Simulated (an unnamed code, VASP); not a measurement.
# Cross-check of Te2W between VASP and the unnamed code, part 3 of 3

One calculation is typed for both programs; each brings its own data sets. How far apart do they land? The cell is taken from a series of runs on this material, whose earlier steps may have relaxed, scaled, displaced or heated it; both programs get it as it stands.

VASP 6.6.1 and the unnamed code.

So far: Set-up; VASP: zone-centre phonons, PBEsol, pair 1; the unnamed code: zone-centre phonons, PBEsol, pair 1; Differences; VASP: zone-centre phonons, PBEsol, pair 2; the unnamed code: zone-centre phonons, PBEsol, pair 2.

## (8) VASP: zone-centre phonons, PBEsol, pair 3

Level of this step: PBEsol, no spin polarisation; plane waves and PAW (W, Te) (VASP).

Second derivatives magnify differences that forces hide, and they need a tight electronic threshold.

File INCAR:

```
SYSTEM = Te2W
PREC = Accurate
ENCUT = 600
EDIFF = 1E-08
NELM = 120
ISMEAR = 0
SIGMA = 0.01
LREAL = .FALSE.
ALGO = Normal
GGA = PS
NBANDS = 15
LASPH = .TRUE.
LORBIT = 11
LWAVE = .FALSE.
LCHARG = .FALSE.
ISIF = 2
IBRION = 8
GGA_COMPAT = .FALSE.
EFERMI = MIDGAP
NELMDL = -8
KPAR = 2
```

File POSCAR:

```
Te2W
1.0
    3.4603089773      0.0000000000      0.0000000000
   -1.7301544886      2.9967154793      0.0000000000
    0.0000000000      0.0000000000     31.0000000000
W Te
1 2
Direct
    0.3333333333      0.6666666667      0.3225806452
    0.6666666666      0.3333333334      0.3814601759
    0.6666666666      0.3333333334      0.2637011145
```

File KPOINTS:

```
Automatic mesh
0
Gamma
9 9 1
0 0 0
```

The projector-augmented-wave data sets are W and Te (PBE family, release 64).

Started as:

```bash
$ mpirun -np 2 vasp_std
```

Numbers of over 12 decimals in the logs are rounded to 6 here.

Log:

```text
[... set-up lines as in an earlier step ...]
 entering main loop
       N       E                     dE             d eps       ncg     rms          rms(c)
DAV:   1     0.124244534303E+03    0.12424E+03   -0.55061E+03   360   0.904E+02
DAV:   2    -0.673879354674E+01   -0.13098E+03   -0.12316E+03   593   0.143E+02
DAV:   3    -0.213723999035E+02   -0.14634E+02   -0.14044E+02   479   0.582E+01
DAV:   4    -0.218470705150E+02   -0.47467E+00   -0.46744E+00   517   0.134E+01
[...]
DAV:  30    -0.210887372528E+02   -0.11334E-07    0.88999E-10   320   0.560E-05    0.111E-04
DAV:  31    -0.210887372655E+02   -0.12658E-07    0.92505E-10   264   0.376E-05    0.445E-05
DAV:  32    -0.210887372678E+02   -0.23686E-08    0.96645E-10   327   0.168E-05
   1 F= -.21088737E+02 E0= -.21088737E+02  d E =0.000000E+00
 Linear response reoptimize wavefunctions to high precision
DAV:   1    -0.210887372689E+02   -0.10741E-08    0.97519E-10   264   0.117E-05
DAV:   2    -0.210887372689E+02   -0.26375E-10    0.98967E-10   341   0.624E-06
 Linear response DOF=           4
 Linear response progress:
[...]
RMM:  10    -0.366405484411E-01    0.28869E-07    0.45136E-09  2271   0.194E-05    0.645E-06
RMM:  11    -0.366405017021E-01    0.46739E-07    0.19913E-09  2147   0.124E-05    0.183E-06
RMM:  12    -0.366405026795E-01   -0.97738E-09   -0.56674E-09  2235   0.363E-06    0.834E-07
 first order change of Fermi-energy   0.59995E-04
 force on displaced ion       2 direction 1 :  -7.363   0.000   0.001
 Linear response progress:
  Degree of freedom:   4/  4
       N       E                     dE             d eps       ncg     rms          rms(c)
RMM:   1    -0.890608956906E-01   -0.89061E-01    0.57463E-02   825   0.117E+00
RMM:   2    -0.880416116304E-01    0.10193E-02   -0.27552E-03   582   0.331E-01    0.215E-01
RMM:   3    -0.878603214216E-01    0.18129E-03   -0.62791E-04   599   0.142E-01    0.189E-01
RMM:   4    -0.878274079923E-01    0.32913E-04   -0.20063E-04   595   0.633E-02    0.939E-02
[...]
RMM:  16    -0.878456561587E-01   -0.50521E-07   -0.73355E-08   665   0.446E-05    0.235E-05
RMM:  17    -0.878457022589E-01   -0.46100E-07   -0.13038E-07   686   0.442E-05    0.727E-06
RMM:  18    -0.878457101211E-01   -0.78621E-08    0.33689E-09   676   0.220E-05    0.107E-05
 first order change of Fermi-energy   0.12889E+01
 force on displaced ion       2 direction 3 :  -0.000   0.000 -13.677
 Linear response finished
```

Hardware: 2 MPI ranks of Intel Xeon 6975P-C (Granite Rapids), shared host.

Parts of OUTCAR (step 8):

```text
  Total        0.6155725      0.6155725     -0.1607703      0.0000000      0.0000000      0.0000000
  in kB        3.0680871      3.0680871     -0.8012985      0.0000000      0.0000000      0.0000000
  external PRESSURE =       1.7782919 kB  Pullay stress =       0.0000000 kB

 POSITION                                       TOTAL-FORCE (eV/Angst)
 -----------------------------------------------------------------------------------
     -0.00000      1.99781     10.00000         0.000000     -0.000000      0.000000
      1.73015      0.99891     11.82527        -0.000000     -0.000000     -0.042460
      1.73015      0.99891      8.17473         0.000000      0.000000      0.042460
 -----------------------------------------------------------------------------------
    total drift:                                0.000000     -0.000000      0.000003

[... 2 further parts left out ...]
```

## (9) the unnamed code: zone-centre phonons, PBEsol, pair 3

The same cell, functional and mesh now go to the unnamed code, which takes its cutoff from its data sets.

The cell is taken from a series of runs on this material, whose earlier steps may have relaxed, scaled, displaced or heated it; both programs get it as it stands.

File input.yaml:

```yaml
crystal:
  lattice:
    - [3.4603089773, 0.0, 0.0]
    - [-1.7301544886, 2.9967154793, 0.0]
    - [0.0, 0.0, 31.0]
  atoms:
    - { symbol: W, position: [0.3333333333, 0.6666666667, 0.3225806452] }
    - { symbol: Te, position: [0.6666666667, 0.3333333333, 0.3814601759] }
    - { symbol: Te, position: [0.6666666667, 0.3333333333, 0.2637011145] }
  periodic: [true, true, false]
kpoints:
  mp_grid: { grid: [9, 9, 1] }
hamiltonian:
  xc: pbesol
  pseudopotentials: { kind: paw, paw: { folder: soft_1 }, xc_functional: pbe }
scf:
  occupations: { method: fixed }
output:
  eigenvalues: true
phonons:
  method: dfpt
```

Started as:

```bash
$ dft run input.yaml --threads 4 --pin off --max-ram 16384MiB --backend cpu --events-out ev --progress --plain --runs-dir out
```

Log:

```text
[...]
Crystal: 3 atoms, lattice volume = 321.456 Å³
Basis set: ecut = 420 eV, 6217 PW (Γ), exchange–correlation on 48×48×432 points (8 copies of the dense FFT grid, shifted against one another)
Bands: 28, of which v1, the nominal top of the filled ones, is band 23 counted from 1 (22 counted from 0)
Symmetry: 12 space group operations
[...]
k-point 24: bands = [... 19 lower, -7.8604, -7.3040, -6.1900, -5.1546, -3.3035, -2.4941, -2.3903, -0.7136, ... 1 higher]
  ° read free of the cell's end (the report's vacuum.weakly_bound_levels)
[...]
ASR residual: 1.708e-4 → 0.000e0 eV/Å²; symmetrization residual: 3.699e-5 eV/Å²
[...]
ASR residual per site (eV/Å²): 1.71e-4 8.05e-5 8.23e-5
  Γ frequencies (cm⁻¹): 0.00 0.00 0.00 122.26 122.26 179.09 198.87 198.87 248.74
[...]
[key lines of the parts left out:]
SCF converged after 11 iterations
Free energy (F): -24060.962959 eV
Fermi energy:    -4.712101 eV
```

Wall time 45 s (4 threads of Arm Neoverse V2, shared host); peak memory 1.2 GiB.

## (10) Comparison

What differs besides the data sets and the points named for the pairs above, as far as they apply: the data sets hold 46 valence electrons in the unnamed code (on its PAW soft_1 files) and 18 in VASP. Total energies have different zeros and are not compared.

Compared:

| quantity | unnamed code | VASP | difference |
| --- | --- | --- | --- |
| optical mode 1 to 2 (cm⁻¹) | 122.3 | 122.1 | +0.16 % |
| optical mode 3 (cm⁻¹) | 179.1 | 180.3 | -0.65 % |
| optical mode 4 to 5 (cm⁻¹) | 198.9 | 198.4 | +0.25 % |
| optical mode 6 (cm⁻¹) | 248.7 | 248.2 | +0.22 % |

Modes are paired by rising frequency, not by their patterns, so a pair may set unlike modes beside each other; they are those without the splitting of longitudinal modes. Where the cell holds vacuum, a pressure given here is an average over it and none of the material.

## (11) Results

| Quantity | Value |
| --- | --- |
| r.m.s. difference of the optical zone-centre modes, each program's sorted by frequency (zone-centre phonons, PBEsol, pair 1) | 0.61 cm⁻¹ |
| difference in optical mode 3 (zone-centre phonons, PBEsol, pair 1) | -0.6 % |
| r.m.s. difference of the optical zone-centre modes, each program's sorted by frequency (zone-centre phonons, PBEsol, pair 2) | 0.60 cm⁻¹ |
| difference in optical mode 3 (zone-centre phonons, PBEsol, pair 2) | -0.6 % |
| r.m.s. difference of the optical zone-centre modes, each program's sorted by frequency (zone-centre phonons, PBEsol, pair 3) | 0.61 cm⁻¹ |
| difference in optical mode 3 (zone-centre phonons, PBEsol, pair 3) | -0.7 % |

In words: The r.m.s. difference of the optical zone-centre modes, each program's sorted by frequency is 0.61 cm⁻¹ (zone-centre phonons, PBEsol, pair 1). The data sets hold unlike numbers of valence electrons (46 in the unnamed code and 18 in VASP), so part of the differences may come from the potentials. Among the rows given in per cent, the largest difference of the zone-centre phonons, PBEsol, pair 1 pair is in optical mode 3, -0.6 %. Among the rows given in per cent, the largest difference of the zone-centre phonons, PBEsol, pair 2 pair is in optical mode 3, -0.6 %. Among the rows given in per cent, the largest difference of the zone-centre phonons, PBEsol, pair 3 pair is in optical mode 3, -0.7 %. How closely two codes agree says nothing of how well the functional describes the real material.

[Lines on the potential files, build, host, timing and source positions are cut from VASP's logs without a mark.]

[Logs are printed without paths, hosts, clocks, repeated set-up lines and the standing remarks that a program may print on its own settings, such as how far it seeks lower states.]

[Hosts, paths, dates, database ids (printed as entryN), source tags and the programs' standing remarks are cut or masked in the printed files.]

[VASP runs that did not converge can be left out without a line of their own.]
